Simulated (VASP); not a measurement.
Consider the following.

```xyz
8
Lattice="2.8756 1.6602 4.6787 -2.8756 1.6602 4.6787 0.0000 -3.3204 4.6787" Properties=species:S:1:pos:R:3 pbc="T T T"
Zr     0.0000     0.0000     7.0181
Fe     0.0000     0.0000     0.0000
F      1.1963    -1.1862     8.2026
F     -1.1963     1.1862     5.8335
F      0.4292     1.6291     8.2026
F     -0.4292    -1.6291     5.8335
F     -1.6255    -0.4429     8.2026
F      1.6255     0.4429     5.8335
```

Computed with LDA (Ceperley-Alder, Perdew-Zunger), VASP's LDA PAW potentials (set 64) (plane waves; VASP). Settings: 400 eV cut-off, 3×3×3 Γ-centred mesh, Fermi-Dirac smearing of 0.010 eV, potentials Zr_sv Fe F.

At this cut-off the stress carries a Pulay error, which pulls relaxed volumes low. The run has a spin-polarised start. Other spin orders were not tried in this run.

Task: Which forces act on the atoms, in eV/Å?

Result: 
| atom | Fx | Fy | Fz |
|---|---|---|---|
| Zr1 | 0.000 | 0.000 | 0.000 |
| Fe2 | 0.000 | 0.000 | 0.000 |
| F3 | -0.040 | 0.486 | -0.284 |
| F4 | 0.040 | -0.486 | 0.284 |
| F5 | -0.401 | -0.277 | -0.284 |
| F6 | 0.401 | 0.277 | 0.284 |
| F7 | 0.441 | -0.208 | -0.284 |
| F8 | -0.441 | 0.208 | 0.284 |

Task: Give the stress tensor in GPa (positive for a compressed cell).

Result: 
```
-18.14    0.00    0.00
  0.00  -18.14    0.00
  0.00    0.00  -17.14
```
The pressure is its mean diagonal, -17.81 GPa.

The structure comes from a computed database's ZrFeF6 entry, but its cell was scaled on purpose, so much of the stress and forces comes from that strain; how it stands against other phases isn't given here. The cell was not relaxed at this level. The k-mesh is coarse (spacing up to 0.45 per Å, 2π included), so the numbers may not be converged in it.
